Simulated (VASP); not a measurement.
```
CELL_PARAMETERS angstrom
      0.00000     3.25467     2.15477
      1.24589     0.00000     2.15477
      1.24589     3.25467     0.00000
ATOMIC_POSITIONS crystal
  B  0.00011 0.00011 0.99989
  N  0.66659 0.66659 0.33341
```

The numbers are results of LDA (Ceperley-Alder, Perdew-Zunger), VASP's LDA PAW potentials (set 64) (plane waves; VASP), not measurements. Run with 520 eV cut-off, 16×16×16 Γ-centred mesh, Gaussian smearing of 0.010 eV, potentials B N.

### Question
The job: BN (space group Fmm2), 2 atoms, LDA, optics run with many empty bands, 520 eV, 16×16×16 Γ-centred mesh. Roughly how much core time does it take on a busy server core?

### Answer
About 7 core-minutes (one run on a shared machine, a rough figure). It had 621 irreducible k-points, 24 bands, up to 493 plane waves and 13 electronic steps.

The structure comes from a computed database's BN entry (Fmm2); how it stands against other phases isn't given here. It was relaxed first, which changed the volume by -8 %.
